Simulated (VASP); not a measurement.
# TiI2 (R-3m) in VASP: single point with PBE+D3(BJ)

Aim: the single point of TiI2 with PBE+D3(BJ).

Everything below comes from runs of VASP 6.6.1. Logs are shortened: lines on timing, memory, paths and dates and some standing lists are left out, and cuts for length are marked.

### Step 1. The cell of the first run

The structure is trigonal, space group R-3m (No. 166). Conventional cell: a = 4.019 Å, b = 4.019 Å, c = 20.109 Å, α = 90.00°, β = 90.00°, γ = 120.00°. Ti (site symmetry -3m) has 6 I at 2.85 Å within 3.8 Å. I (site symmetry 3m) has 3 Ti at 2.85 Å within 3.8 Å.

### Step 2. Single point, PBE+D3(BJ), collinear spin

INCAR reads:

```
SYSTEM = TiI2
PREC     = Accurate       ! precision mode
ENCUT    = 500            ! plane-wave cutoff, eV
EDIFF    = 1E-6           ! SCF threshold, eV
ISMEAR   = 0              ! smearing method
SIGMA    = 0.1            ! smearing width, eV
LREAL    = .FALSE.        ! projectors in reciprocal space
LASPH    = .TRUE.         ! aspherical terms in the spheres
NELM     = 200            ! most SCF steps
ALGO     = Normal         ! electronic algorithm
ISIF     = 2              ! what is computed and relaxed
LWAVE    = .FALSE.        ! write WAVECAR
LCHARG   = .FALSE.        ! write CHGCAR
ISPIN    = 2              ! spin polarisation
MAGMOM   = 1 0 0          ! initial moments
LORBIT   = 11             ! projections on sites
LMAXMIX  = 4              ! l up to which the mixer works
GGA      = PE             ! functional
IVDW     = 12             ! dispersion correction
NBANDS   = 24             ! bands
GGA_COMPAT= .FALSE.
```

KPOINTS reads:

```
Automatic mesh
0
G
  6 6 6
  0 0 0
```

POSCAR reads:

```
TiI2
1.0
    2.0092500000      1.1600410300      6.7029582200
   -2.0092500000      1.1600410300      6.7029582200
    0.0000000000     -2.3200820600      6.7029582200
Ti I
1 2
Direct
    0.0000000000      0.0000000000      0.0000000000
    0.7489790700      0.7489790700      0.7489790700
    0.2510209300      0.2510209300      0.2510209300
```

Potentials or basis: VASP PAW PBE potentials, release 64 (Ti_sv, I).

Command:

```sh
$ cat potpaw_PBE.64/Ti_sv/POTCAR potpaw_PBE.64/I/POTCAR > POTCAR
$ mpirun -np 1 vasp_std > vasp.out
```

OUTCAR:

```text
SYSTEM = TiI2
   PREC = Accurate
   ENCUT = 500
   EDIFF = 1E-6
   ISMEAR = 0
   LREAL = .FALSE.
   LASPH = .TRUE.
   NELM = 200
   ISIF = 2
   ISPIN = 2
   LORBIT = 11
   GGA = PE
   IVDW = 12
 IVDW          = 12

 ion  position               nearest neighbor table
   1  0.000  0.000  0.000-   2 2.85   2 2.85   3 2.85   3 2.85   2 2.85   3 2.85
   2  0.749  0.749  0.749-   1 2.85   1 2.85   1 2.85
   3  0.251  0.251  0.251-   1 2.85   1 2.85   1 2.85

  LATTYP: Found a trigonal (rhomboedric) cell.
 ALAT       =     7.0931255207
 COS(alpha) =     0.8395193554

  Lattice vectors:

 A1 = (   2.0092500000,   1.1600410300,   6.7029582200)
 A2 = (  -2.0092500000,   1.1600410300,   6.7029582200)
 A3 = (   0.0000000000,  -2.3200820600,   6.7029582200)

Analysis of symmetry for initial positions (statically):
=====================================================================
 Subroutine PRICEL returns:
 Original cell was already a primitive cell.

 Routine SETGRP: Setting up the symmetry group for a
 trigonal (rhombohedral) supercell.

 Subroutine GETGRP returns: Found 12 space group operations
 (whereof 12 operations were pure point group operations)
 out of a pool of 12 trial point group operations.

The static configuration has the point symmetry D_3d.

Analysis of symmetry for dynamics (positions and initial velocities):
=====================================================================
 Subroutine PRICEL returns:
 Original cell was already a primitive cell.

 Routine SETGRP: Setting up the symmetry group for a
 trigonal (rhombohedral) supercell.

 Subroutine GETGRP returns: Found 12 space group operations
 (whereof 12 operations were pure point group operations)
 out of a pool of 12 trial point group operations.

The dynamic configuration has the point symmetry D_3d.

Analysis of structural, dynamic, and magnetic symmetry:
=====================================================================
 Subroutine PRICEL returns:
 Original cell was already a primitive cell.

 Routine SETGRP: Setting up the symmetry group for a
 trigonal (rhombohedral) supercell.

 Subroutine GETGRP returns: Found 12 space group operations
 (whereof 12 operations were pure point group operations)
 out of a pool of 12 trial point group operations.

The overall configuration has the point symmetry D_3d.

 Subroutine INISYM returns: Found 12 space group operations
 (whereof 12 operations are pure point group operations),
 and found     1 'primitive' translations

----------------------------------------------------------------------------------------

                                     Primitive cell

  volume of cell :      93.7400

  direct lattice vectors                    reciprocal lattice vectors
     2.009250000  1.160041030  6.702958220     0.248849073  0.143673079  0.049729287
    -2.009250000  1.160041030  6.702958220    -0.248849073  0.143673079  0.049729287
     0.000000000 -2.320082060  6.702958220     0.000000000 -0.287346158  0.049729287

  length of vectors
     7.093125521  7.093125521  7.093125522     0.291617587  0.291617587  0.291617586

  position of ions in fractional coordinates (direct lattice)
     0.000000000  0.000000000  0.000000000
     0.748979070  0.748979070  0.748979070
     0.251020930  0.251020930  0.251020930

  ion indices of the primitive-cell ions
   primitive index   ion index
                 1           1
                 2           2
                 3           3

----------------------------------------------------------------------------------------

 KPOINTS: Automatic mesh

Automatic generation of k-mesh.
 Grid dimensions read from file:
 generate k-points for:    6    6    6

 Generating k-lattice:

  Cartesian coordinates                     Fractional coordinates (reciprocal lattice)
     0.041474846  0.023945513  0.008288215     0.166666667 -0.000000000  0.000000000
    -0.041474846  0.023945513  0.008288215    -0.000000000  0.166666667  0.000000000
     0.000000000 -0.047891026  0.008288215     0.000000000  0.000000000  0.166666667

  Length of vectors
     0.048602931  0.048602931  0.048602931

  Shift w.r.t. Gamma in fractional coordinates (k-lattice)
     0.000000000  0.000000000  0.000000000

 Subroutine IBZKPT returns following result:
 ===========================================

 Found     32 irreducible k-points:

 Following reciprocal coordinates:
            Coordinates               Weight
  0.000000  0.000000  0.000000      1.000000
  0.166667  0.000000  0.000000      6.000000
  0.333333  0.000000  0.000000      6.000000
  0.500000  0.000000  0.000000      3.000000
  0.166667  0.166667  0.000000      6.000000
  0.333333  0.166667  0.000000     12.000000
[... 16 lines left out ...]
  0.500000  0.500000  0.166667      6.000000
 -0.333333  0.500000  0.166667     12.000000
 [... further k-points ...]
   k-points           NKPTS =     32   k-points in BZ     NKDIM =     32   number of bands    NBANDS=     24
   number of dos      NEDOS =    301   number of ions     NIONS =      3
   total plane-waves  NPLWV = 157464
   dimension x,y,z NGX =    54 NGY =   54 NGZ =   54
   dimension x,y,z NGXF=   108 NGYF=  108 NGZF=  108
   ions per type =               1   2
   NGX,Y,Z   is equivalent  to a cutoff of  12.66, 12.66, 12.66 a.u.
   NGXF,Y,Z  is equivalent  to a cutoff of  25.31, 25.31, 25.31 a.u.
 SYSTEM =  TiI2
   PREC   = accura    normal or accurate (medium, high low for compatibility)
   ISTART =      0    job   : 0-new  1-cont  2-samecut
   ICHARG =      2    charge: 1-file 2-atom 10-const
   ISPIN  =      2    spin polarized calculation?
   LNONCOLLINEAR =      F non collinear calculations
   LSORBIT =      F    spin-orbit coupling
   LASPH  =      T    aspherical Exc in radial PAW
   ENCUT  =  500.0 eV  36.75 Ry    6.06 a.u.  12.93 12.93 12.93*2*pi/ulx,y,z
   NELM   =    200;   NELMIN=  2; NELMDL= -5     # of ELM steps
   EDIFF  = 0.1E-05   stopping-criterion for ELM
   LREAL  =      F    real-space projection
   EDIFFG = 0.1E-04   stopping-criterion for IOM
   NSW    =      0    number of steps for IOM
   IBRION =     -1    ionic relax: 0-MD 1-quasi-New 2-CG
   NFREE  =      0    steps in history (QN), initial steepest desc. (CG)
   ISIF   =      2    stress and relaxation
   ISYM   =      2    0-nonsym 1-usesym 2-fastsym
   POTIM  = 0.5000    time-step for ionic-motion
   TEBEG  =    0.0;   TEEND  =   0.0 temperature during run
   PSTRESS=    0.0 pullay stress
   NELECT =      26.0000    total number of electrons
   NUPDOWN=      -1.0000    fix difference up-down
   EMIN   =  10.00;   EMAX   =-10.00  energy-range for DOS
   EFERMI =   0.00;   METHOD = LEGACY
   ISMEAR =     0;   SIGMA  =   0.10  broadening in eV -4-tet -1-fermi 0-gaus
   EFERMI_NEDOS =   21; number of points for ismear=-14 and -15
   IALGO  =     38    algorithm
   IMIX   =      4    mixing-type and parameters
     AMIX     =   0.40;   BMIX     =  1.00
     AMIX_MAG =   1.60;   BMIX_MAG =  1.00
  volume/ion in A,a.u.               =      31.25       210.86
  Fermi-wavevector in a.u.,A,eV,Ry     =   1.067639  2.017544 15.508629  1.139852
  Thomas-Fermi vector in A             =   2.203261
   LORBIT       =     11    0 simple, 1 ext, 2 COOP (PROOUT), +10 PAW based schemes
   GGA     = PE    functional components
   LHFCALC =     F    Hartree Fock is set to
   AEXX    =    0.0000 exact exchange contribution
   IVDW    =    12    specifies the selected vdW correction
   LEPSILON=     F    determine dielectric tensor
   LRPA    =     F    only Hartree local field effects (RPA)
 spin polarized calculation
 Gauss-broadening in eV      SIGMA  =   0.10
  energy-cutoff  :      500.00
  volume of cell :       93.74
 maximum number of plane-waves:      2413
 NGX is ok and might be reduce to    54
   NGX = 25   NGY = 25   NGZ = 25

 number of electron      25.9999998 magnetization       1.9950355

 Free energy of the ion-electron system (eV)
  ---------------------------------------------------
  ext. energy  EPLUGINS =         0.00000000
  ---------------------------------------------------
  free energy    TOTEN  =       -12.79100963 eV

  energy without entropy =      -12.76995706  energy(sigma->0) =      -12.78048335

 E-fermi :   6.4200     XC(G=0):  -9.0140

 val. band max:        6.4196693090   @ k =  -0.3333   0.1667  -0.0000
 cond. band min:       6.4468302790   @ k =   0.5000   0.3333   0.3333
 fundamental gap:      0.0271609700
 Fermi energy:         6.4200378121

 spin component 1

 k-point     1 :       0.0000    0.0000    0.0000
  band No.  band energies     occupation
      1     -51.5320      1.00000
      2     -27.8721      1.00000
      3     -27.8389      1.00000
      4     -27.8389      1.00000
      5      -8.4991      1.00000
      6      -7.6420      1.00000
[... 16 lines left out ...]
     23      13.9546      0.00000
     24      13.9546      0.00000
[... 598 lines left out ...]
      2     -27.8670      1.00000
      3     -27.8586      1.00000
      4     -27.8470      1.00000
      5      -7.5752      1.00000
      6      -7.5088      1.00000
[... 16 lines left out ...]
     23      14.1361      0.00000
     24      14.7306      0.00000

 [... further k-points ...]

 spin component 2

 k-point     1 :       0.0000    0.0000    0.0000
  band No.  band energies     occupation
      1     -50.0677      1.00000
      2     -26.4497      1.00000
      3     -26.3459      1.00000
      4     -26.3459      1.00000
      5      -8.4470      1.00000
      6      -7.6318      1.00000
[... 16 lines left out ...]
     23      14.3736      0.00000
     24      14.3736      0.00000
[... 598 lines left out ...]
      2     -26.4436      1.00000
      3     -26.3678      1.00000
      4     -26.3548      1.00000
      5      -7.5631      1.00000
      6      -7.5028      1.00000
[... 16 lines left out ...]
     23      14.4431      0.00000
     24      14.9139      0.00000

 [... further k-points ...]

------------------------ aborting loop because EDIFF is reached ----------------------------------------

 Edisp (eV)   -1.16487

 E8    (eV) :    -0.5320

  FORCE on cell =-STRESS in cart. coord.  units (eV):
  Direction    XX          YY          ZZ          XY          YZ          ZX
  --------------------------------------------------------------------------------------
  -------------------------------------------------------------------------------------
  Total      -0.10616    -0.10616     0.62711     0.00000     0.00000     0.00000
  in kB      -1.81451    -1.81451    10.71843     0.00000     0.00000     0.00000
  external pressure =        2.36 kB  Pullay stress =        0.00 kB

 VOLUME and BASIS-vectors are now :
 -----------------------------------------------------------------------------
  energy-cutoff  :      500.00
  volume of cell :       93.74
      direct lattice vectors                 reciprocal lattice vectors
     2.009250000  1.160041030  6.702958220     0.248849073  0.143673079  0.049729287
    -2.009250000  1.160041030  6.702958220    -0.248849073  0.143673079  0.049729287
     0.000000000 -2.320082060  6.702958220     0.000000000 -0.287346158  0.049729287

 POSITION                                       TOTAL-FORCE (eV/Angst)
 -----------------------------------------------------------------------------------
      0.00000      0.00000      0.00000         0.000000      0.000000      0.000000
      0.00000      0.00000     15.06113         0.000000      0.000000      0.184397
      0.00000      0.00000      5.04775         0.000000     -0.000000     -0.184397
 -----------------------------------------------------------------------------------
    total drift:                                0.000000      0.000000     -0.000000

  FREE ENERGIE OF THE ION-ELECTRON SYSTEM (eV)
  ---------------------------------------------------
  free  energy   TOTEN  =       -13.9558842160 eV

  energy  without entropy=      -13.9348316486  energy(sigma->0) =      -13.94535793

 total charge

# of ion       s       p       d       tot
------------------------------------------
    1        2.122   6.058   2.011  10.191
    2        1.505   2.812   0.031   4.348
    3        1.505   2.812   0.031   4.348
--------------------------------------------------
tot          5.133  11.682   2.073  18.888

 magnetization (x)

# of ion       s       p       d       tot
------------------------------------------
    1        0.018   0.013   1.497   1.527
    2       -0.001  -0.027   0.016  -0.013
    3       -0.001  -0.027   0.016  -0.013
--------------------------------------------------
tot          0.015  -0.040   1.528   1.502
```

Wall time 12 min (1 thread of Intel Xeon 8481C, shared host); peak memory 0.54 GiB.

Results:

```yaml
Free_energy: -13.9559 eV
Pressure: 0.2 GPa
Largest_force: 0.184 eV/Å
Band_gap_on_the_k_mesh: zero (filled and empty bands overlap)
Net_moment: 2.00 μB per cell
Site_moments: Ti +1.53; I -0.01 μB
Valence_electrons_inside_the_program's_atomic_spheres: Ti 10.19; I 4.35
Dispersion_energy_per_atom: -0.388 eV
```

Forces on the atoms (eV/Å):
```
Ti   0.000  0.000  0.000
I    0.000  0.000  0.184
I    0.000  0.000 -0.184
```

Stress tensor (GPa, compression positive):
```
-0.18  0.00  0.00
 0.00 -0.18  0.00
 0.00  0.00  1.07
```

Caveat: spin-orbit coupling is left out, which moves the levels of the heavy elements; semilocal functionals often make such compounds metallic where correlation or magnetic order opens a gap, which also shifts bond lengths.

The gap in the log of VASP goes by the Fermi energy; the results here count the filled bands.